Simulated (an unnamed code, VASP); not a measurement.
# Zr2CO2 in two plane-wave programs

One calculation is typed for both programs; each brings its own data sets. How far apart do they land? Of the first pair: The structure shown is the start of the unnamed-code relaxation below; VASP solves that cell, so the two are compared at the walk's first step.

Calculated with the unnamed code; plane waves, with VASP 6.6.1 beside it; PBEsol with D3(BJ).

## Step 1: Set-up

The cell holds 5 atoms: 1 C, 2 Zr and 2 O. Its edges and angles: a = 3.310 Å, b = 3.310 Å, c = 36.200 Å, α = 90.0°, β = 90.0°, γ = 120.0°. Vacuum lies along c.

## Step 2: unnamed code: relaxation, PBEsol with D3(BJ)

The unnamed code runs on its PAW soft_1 files.

The two programs are compared at the cell with which this relaxation starts, whose forces are those of its first step.

The input, input.yaml:

```yaml
crystal:
  lattice:
    - [3.31, 0.0, 0.0]
    - [-1.655, 2.8665440865, 0.0]
    - [0.0, 0.0, 36.2]
  atoms:
    - { symbol: C, position: [0.0, 0.0, 0.5] }
    - { symbol: Zr, position: [0.3333333333, 0.6666666667, 0.5359116022] }
    - { symbol: Zr, position: [0.6666666667, 0.3333333333, 0.4640883978] }
    - { symbol: O, position: [0.6666666667, 0.3333333333, 0.5621546961] }
    - { symbol: O, position: [0.3333333333, 0.6666666667, 0.4378453039] }
  periodic: [true, true, false]
kpoints:
  mp_grid: { grid: [9, 9, 1] }
hamiltonian:
  xc: pbesol
  dispersion: d3bj
  pseudopotentials: { kind: paw, paw: { folder: soft_1 }, xc_functional: pbe }
scf:
  occupations: { method: fermi_dirac, width: 0.02 }
relax:
  f_tol: 0.01
  max_steps: 100
  cell: {}
```

On the command line:

```
> dft run input.yaml --threads 8 --pin off --max-ram 17510MiB --backend cpu --events-out ev --progress --plain --runs-dir out
```

Numbers of over 12 decimals in the logs are rounded to 6 here.

What it wrote:

```text
Engine: dft, aarch64-unknown-linux-gnu
Pseudopotentials: kind: paw
Pseudopotential: C, paw, valence charge 4, recommended cutoff 420 eV (normal), soft_1/C.paw
Pseudopotential: Zr, paw, valence charge 12, recommended cutoff 420 eV (normal), soft_1/Zr.paw
Pseudopotential: O, paw, valence charge 6, recommended cutoff 420 eV (normal), soft_1/O.paw
Functional definition: PBEsol
  exchange = pbesol_x
  correlation = pbesol_c
Crystal: 5 atoms, lattice volume = 343.475 Å³
Basis set: ecut = 420 eV, 6829 PW (Γ), exchange–correlation on 48×48×486 points (8 copies of the dense FFT grid, shifted against one another)
Bands: 25, of which v1, the nominal top of the filled ones, is band 20 counted from 1 (19 counted from 0)
Symmetry: 12 space group operations
Space group: P-3m1 (ITA 164), of the structure as read, at distance tolerance 7.0e-5 Å
k-points: 12 of 81
Non-local potential: C, projectors of the file, l = 0: 2, l = 1: 2, l = 2: 1
Non-local potential: Zr, projectors of the file, l = 0: 3, l = 1: 2, l = 2: 2, l = 3: 1
Non-local potential: O, projectors of the file, l = 0: 2, l = 1: 2, l = 2: 1
PAW form: soft (Blöchl's): semilocal exchange-correlation on the pseudo side does not see the compensation charge
PAW frozen core: C, regenerated for the run's functional, and the local potential with it (the file was generated under x = pbe(κ = 0.804, μ = 0.219515), c = pbe(β = 0.066725))
PAW frozen core: Zr, regenerated for the run's functional, and the local potential with it (the file was generated under x = pbe(κ = 0.804, μ = 0.219515), c = pbe(β = 0.066725))
PAW frozen core: O, regenerated for the run's functional, and the local potential with it (the file was generated under x = pbe(κ = 0.804, μ = 0.219515), c = pbe(β = 0.066725))
PAW one-centre angular grid: C, 110 points (default); XC on 64 Gauss nodes
PAW one-centre angular grid: Zr, 590 points (default); XC on 64 Gauss nodes
PAW one-centre angular grid: O, 110 points (default); XC on 64 Gauss nodes
Initial density: superposition of atomic densities (neutral atoms: chi_scale 0, normalization atom)
Initial wavefunctions: pseudopotential atomic-orbital guess
Functional: x = pbesol(κ = 0.804, μ = 0.123457), c = pbesol(β = 0.046)
SCF iter   1: F=—  HF=-9638.608728 eV  |F-HF|=—  |Δ(HF+E_count)|=         —  Δρ=7.02e-2  dr2=2.24e1  ethr=3.10e-3  ⟨swp⟩=13.0  Hψ=2428  notcnv=0
preconditioner: auto → Resta (q_TF=auto, 1.907 Å⁻¹)  ε∞=1.5  [insulator: Δε(μ)=3.206 eV  Ē_g=17.163 eV  σ=0.020 eV  W_gap=1.00  n_scr=20 (ndim 8)  ℏωp=12.0 eV  f_vac=0.772  D(μ)=0.00/eV (n_scr^D=0)  ε∞_Penn≈1.5  vacuum switching on, ρ_ref=2.1e-2 e/Å³]
SCF iter   2: F=—  HF=-9634.302614 eV  |F-HF|=—  |Δ(HF+E_count)|=    4.31e0  Δρ=5.13e-2  dr2=7.70e0  ethr=3.10e-3  ⟨swp⟩=5.9  Hψ=1086  notcnv=0  defer=13
SCF iter   3: F=—  HF=-9632.759221 eV  |F-HF|=—  |Δ(HF+E_count)|=    1.54e0  Δρ=1.24e-2  dr2=5.93e-1  ethr=3.10e-3  ⟨swp⟩=5.2  Hψ=899  notcnv=0  defer=8
SCF iter   4: F=—  HF=-9632.684590 eV  |F-HF|=—  |Δ(HF+E_count)|=   7.46e-2  Δρ=8.04e-3  dr2=1.97e-1  ethr=1.48e-3  ⟨swp⟩=3.5  Hψ=627  notcnv=0  defer=8
SCF iter   5: F=—  HF=-9632.659255 eV  |F-HF|=—  |Δ(HF+E_count)|=   2.53e-2  Δρ=1.90e-3  dr2=9.55e-3  ethr=4.93e-4  ⟨swp⟩=3.2  Hψ=612  notcnv=0  defer=12
SCF iter   6: F=—  HF=-9632.659052 eV  |F-HF|=—  |Δ(HF+E_count)|=   2.03e-4  Δρ=4.71e-4  dr2=4.57e-4  ethr=2.39e-5  ⟨swp⟩=3.6  Hψ=685  notcnv=0  defer=12
SCF iter   7: F=—  HF=-9632.659281 eV  |F-HF|=—  |Δ(HF+E_count)|=   2.29e-4  Δρ=1.44e-4  dr2=4.30e-5  ethr=1.14e-6  ⟨swp⟩=3.2  Hψ=697  notcnv=0  defer=12
SCF iter   8: F=—  HF=-9632.659369 eV  |F-HF|=—  |Δ(HF+E_count)|=   8.84e-5  Δρ=2.80e-5  dr2=1.50e-6  ethr=1.08e-7  ⟨swp⟩=3.8  Hψ=699  notcnv=0  defer=12
SCF iter   9: F=-9632.659370 eV  HF=-9632.659370 eV  |F-HF|=1.91e-8  |Δ(HF+E_count)|=   1.06e-6  Δρ=5.03e-6  dr2=5.93e-8  ethr=2.50e-10  ⟨swp⟩=6.2  Hψ=1961  notcnv=0
SCF 1 converged in 9 iterations: F = -9632.659370 eV  dr2 = 5.93e-8
  greatest PAW one-centre occupation: 0.996 electrons in one spin orbital (limit 2), on the Zr atom at site 2 (counted from 0), in its partial waves of l = 0
relax step   1: F+E_penalty+E_count = -9632.65937029 eV  Δ(F+E_penalty+E_count) = +0.000e0 eV  max|allowed force component| = 2.380e0 eV/Å  Δτ_max = 0.0000 Å  P = -4.628 N/m  Ω = 343.475 Å³  fix = [c, alpha, beta]  reactions: c -0.000 N/m  (9 SCF iters, dr2 threshold 1.00e-7 eV, accepted)
[...]
relax step   6: F+E_penalty+E_count = -9632.87150733 eV  Δ(F+E_penalty+E_count) = -9.316e-5 eV  max|allowed force component| = 1.324e-4 eV/Å  Δτ_max = 0.0026 Å  P = -0.000 N/m  Ω = 334.309 Å³  energy of the carried Pulay correction = +3.057e-3 eV  fix = [c, alpha, beta]  reactions: c -0.000 N/m  (5 SCF iters, dr2 threshold 6.79e-8 eV, accepted)
[...]
relax step   7: F+E_penalty+E_count = -9632.86899349 eV  Δ(F+E_penalty+E_count) = +2.514e-3 eV  max|allowed force component| = 3.445e-4 eV/Å  Δτ_max = 0.0000 Å  P = -0.065 N/m  Ω = 334.309 Å³  fix = [c, alpha, beta]  reactions: c -0.000 N/m  stress off target by 6.54e-2 N/m on what of the cell is left free  SCF on the basis re-selected at this cell (its energy is not comparable with the rows above)  (7 SCF iters)
[...]
relax step   8: F+E_penalty+E_count = -9632.86903982 eV  Δ(F+E_penalty+E_count) = -4.633e-5 eV  max|allowed force component| = 1.186e-4 eV/Å  Δτ_max = 0.0004 Å  P = +0.001 N/m  Ω = 334.190 Å³  energy of the carried Pulay correction = +3.976e-5 eV  fix = [c, alpha, beta]  reactions: c +0.000 N/m  (5 SCF iters, dr2 threshold 5.08e-9 eV, accepted)
[...]
relax step   9: F+E_penalty+E_count = -9632.86898024 eV  Δ(F+E_penalty+E_count) = +5.959e-5 eV  max|allowed force component| = 1.173e-4 eV/Å  Δτ_max = 0.0000 Å  P = +0.000 N/m  Ω = 334.190 Å³  fix = [c, alpha, beta]  reactions: c +0.000 N/m  stress off target by 4.48e-5 N/m on what of the cell is left free  SCF on the basis re-selected at this cell (its energy is not comparable with the rows above)  (5 SCF iters)
basis re-selected at this cell: Δ(F+E_penalty+E_count) = +5.959e-5 eV, ΔP = -0.001 N/m vs the last step (what re-selecting the basis moved, of the pressure what is left beyond the Pulay correction that the steps carried, after the strain that the cell walked since its last selection, with what the two solves' SCF thresholds leave and, on support functions, any second-order correction that the steps lacked; it is no m [...]
SCF converged after 5 iterations
Free energy (F): -9632.868980 eV
Harris-Foulkes:  -9632.868980 eV  (|F-HF|=6.37e-11)
Internal energy: -9632.868980 eV  (E = F + TS)
E sigma→0 (E₀):  -9632.868980 eV
Fermi energy:    -4.928031 eV
--- Per-component energies (eV) ---
  E_band       = -883.524267
  E_kinetic    = 1057.980902
  E_local      = -112694.106231  (includes V_loc(G=0)·N_el)
  E_nonlocal   = 276.927839
  E_hartree    = 55683.355971
  E_xc         = -498.462516
  E_vxc        = -607.888909  (∫ρ·V_xc dr)
  E_paw        = -6228.005018  (= ΣΔE_a)
  E_vpaw       = -283.151475  (= ΣTr[D̂ρ^β])
  E_aug_tail   = 0.001506  (compensation charges beyond the density's cutoff)
  E_ewald      = 52769.938143
  E_disp       = -0.922695  (pairwise vdW)
  E_core_change = 0.423118  (= ΣΔE_core)
  E_smearing   = -0.000000  (= −TS)
  E_closure    = -0.000000  (closes the sum)
  Σ components = -9632.868980   (vs F -9632.868980, Δ=0.00e0)
--- Forces (eV/Å), atoms counted from 1 ---
  atom   1  C     -0.00000000     0.00000000     0.00000000
  atom   2  Zr     0.00000000    -0.00000000     0.00011730
  atom   3  Zr     0.00000000     0.00000000    -0.00011730
  atom   4  O      0.00000000    -0.00000000    -0.00000864
  atom   5  O      0.00000000     0.00000000     0.00000864
  max |Σ_I F_I| component: 1.52e-20 eV/Å
--- 2D stress c σ (N/m, compression-positive) ---
        0.000045       0.000000       0.000000
       -0.000000       0.000045       0.000000
        0.000000       0.000000       0.000000
  P = ½ c Tr σ = 0.0000 N/m
--- Relaxed structure (7 steps of the walk, 6 accepted, 2 SCFs on fresh bases) ---
  F+E_penalty+E_count = -9632.86898024 eV   max|allowed force component| = 1.173e-4 eV/Å   (the final SCF, on the basis selected at the relaxed cell)
  cell:  # Å, volume = 334.1898 Å³
    - [3.264953, 0, 0]
    - [-1.632477, 2.827532, 0]
    - [0, 0, 36.2]
  atoms:
    - { symbol: C, position: [0, 0, 0.5] }
    - { symbol: Zr, position: [0.333333, 0.666667, 0.538295] }
    - { symbol: Zr, position: [0.666667, 0.333333, 0.461705] }
    - { symbol: O, position: [0.666667, 0.333333, 0.563641] }
    - { symbol: O, position: [0.333333, 0.666667, 0.436359] }
```

Elapsed: 9.2 s, on 8 threads of Arm Neoverse V1, shared host; peak memory 0.84 GiB.

## Step 3: VASP: single point, PBEsol with D3(BJ), start cell, pair 1

The same cell, functional, mesh and smearing now go to VASP, with its own data sets.

Lines of VASP's logs that name or quote its potential files are left out.

The input, INCAR:

```
SYSTEM = Zr2CO2
PREC = Accurate
ENCUT = 520
EDIFF = 1E-06
NELM = 120
ISMEAR = -1
SIGMA = 0.02
LREAL = .FALSE.
ALGO = Normal
GGA = PS
IVDW = 12
NBANDS = 26
LASPH = .TRUE.
LORBIT = 11
LWAVE = .FALSE.
LCHARG = .FALSE.
ISIF = 2
LDIPOL = .TRUE.
IDIPOL = 3
DIPOL = 0.5 0.5 0.5
LVHAR = .TRUE.
GGA_COMPAT = .FALSE.
EFERMI = MIDGAP
NELMDL = -8
KPAR = 2
```

The input, POSCAR:

```
Zr2CO2
1.0
    3.3100000000      0.0000000000      0.0000000000
   -1.6550000000      2.8665440000      0.0000000000
    0.0000000000      0.0000000000     36.2000000000
C Zr O
1 2 2
Direct
    0.0000000000      0.0000000000      0.5000000000
    0.3333332752      0.6666665504      0.5359116022
    0.6666667248      0.3333334496      0.4640883978
    0.6666667248      0.3333334496      0.5621546961
    0.3333332752      0.6666665504      0.4378453039
```

The input, KPOINTS:

```
Automatic mesh
0
Gamma
9 9 1
0 0 0
```

PAW data sets: C, Zr_sv and O (PBE family, release 64).

On the command line:

```
> mpirun -np 2 vasp_std
```

What it wrote:

```text
[banner, memory and clock lines left out]
running    2 mpi-ranks, on    1 nodes
 distrk:  each k-point on    1 cores,    2 groups
 distr:  one band on    1 cores,    1 groups

 POSCAR found type information on POSCAR C ZrO
 POSCAR found :  3 types and       5 ions
|                                                                             |
|               ----> ADVICE to this user running VASP <----                  |
|                                                                             |
|     You enforced a specific xc type in the INCAR file but a different       |
|     [... a line on the potential file left out ...]
|     I HOPE YOU KNOW WHAT YOU ARE DOING!                                     |
|                                                                             |

 LDA part: xc-table for (Slater+PW92), standard interpolation
 POSCAR, INCAR and KPOINTS ok, starting setup
 FFT: planning ... GRIDC
 FFT: planning ... GRID_SOFT
 FFT: planning ... GRID
 WAVECAR not read
 entering main loop
       N       E                     dE             d eps       ncg     rms          rms(c)
DAV:   1     0.396932850427E+03    0.39693E+03   -0.18783E+04   808   0.121E+03
DAV:   2    -0.483490764081E+01   -0.40177E+03   -0.39374E+03   848   0.333E+02
DAV:   3    -0.558794310673E+02   -0.51045E+02   -0.50771E+02   934   0.109E+02
DAV:   4    -0.585528878424E+02   -0.26735E+01   -0.26686E+01   988   0.240E+01
DAV:   5    -0.586755776880E+02   -0.12269E+00   -0.12267E+00   960   0.348E+00
DAV:   6    -0.586767706742E+02   -0.11930E-02   -0.11929E-02   920   0.459E-01
DAV:   7    -0.586767991876E+02   -0.28513E-04   -0.28512E-04   896   0.650E-02
DAV:   8    -0.586768000528E+02   -0.86516E-06   -0.86525E-06   968   0.117E-02    0.342E+01
DAV:   9    -0.497237218836E+02    0.89531E+01   -0.58877E+01   724   0.404E+01    0.147E+01
DAV:  10    -0.495317252214E+02    0.19200E+00   -0.62038E+00   824   0.146E+01    0.752E+00
DAV:  11    -0.494064703036E+02    0.12525E+00   -0.99879E-01   810   0.636E+00    0.121E+00
DAV:  12    -0.493971804426E+02    0.92899E-02   -0.11839E-01   866   0.225E+00    0.577E-01
DAV:  13    -0.493935972077E+02    0.35832E-02   -0.22235E-02   874   0.108E+00    0.215E-01
DAV:  14    -0.493928866169E+02    0.71059E-03   -0.48638E-03   856   0.426E-01    0.744E-02
[...]
DAV:  19    -0.493940516003E+02   -0.21051E-03   -0.28441E-05   756   0.222E-02    0.614E-03
DAV:  20    -0.493941659952E+02   -0.11439E-03   -0.49903E-06   642   0.113E-02    0.414E-03
DAV:  21    -0.493942782171E+02   -0.11222E-03   -0.52068E-06   648   0.746E-03    0.169E-03
DAV:  22    -0.493943277684E+02   -0.49551E-04   -0.15625E-06   622   0.482E-03    0.796E-04
DAV:  23    -0.493943629956E+02   -0.35227E-04   -0.17971E-06   612   0.331E-03    0.823E-04
DAV:  24    -0.493943720497E+02   -0.90541E-05   -0.28385E-07   554   0.211E-03    0.245E-04
DAV:  25    -0.493943755071E+02   -0.34574E-05   -0.60732E-08   394   0.934E-04    0.270E-04
DAV:  26    -0.493943761785E+02   -0.67141E-06   -0.16529E-08   338   0.550E-04
   1 F= -.50302782E+02 E0= -.50302782E+02  d E =-.425408E-13
```

Hardware: 2 MPI ranks of Intel Xeon Platinum 8375C at 2.90GHz (Ice Lake), shared host.

(Part 1 of 2 ends here.)

[Lines on the potential files, build, host, timing and source positions are cut from VASP's logs without a mark.]

[Logs are printed without paths, hosts, clocks, repeated set-up lines and the standing remarks that a program may print on its own settings, such as how far it seeks lower states.]

[Hosts, paths, dates, database ids (printed as entryN), source tags and the programs' standing remarks are cut or masked in the printed files.]

[VASP runs that did not converge can be left out without a line of their own.]
